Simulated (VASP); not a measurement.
Cost and result of VASP (PAW) for the lattice constant a of CsPbI3 (cubic perovskite). Static lattice. The cost counts the five points of the equation of state, all on the same mesh and cut-off. With PBE it took about 4 core-minutes. Costs are core time on shared hosts, one run each; read them as rough ratios.

Unless said otherwise, spin-orbit coupling is left out, though it shifts the bands of the heavy elements here.

```csv
level,k-mesh,cut-off (eV),lattice constant a (Å),cost over PBE
PBEsol,4×4×4,520,…,…
PBE,4×4×4,520,6.409,reference
SCAN,4×4×4,520,…,…
```

Problem. What belongs in the gaps?

Solution. 
- PBEsol, lattice constant a (Å): 6.262
- PBEsol, cost over PBE: within a factor of 2
- SCAN, lattice constant a (Å): 6.322
- SCAN, cost over PBE: about 6 times

Left out are levels that failed, ran on another kind of processor or have no fit band path; at most nine are shown.

The compound is CsPbI3 in the cubic perovskite structure, the ideal cubic form; the compound distorts at low or room temperature.
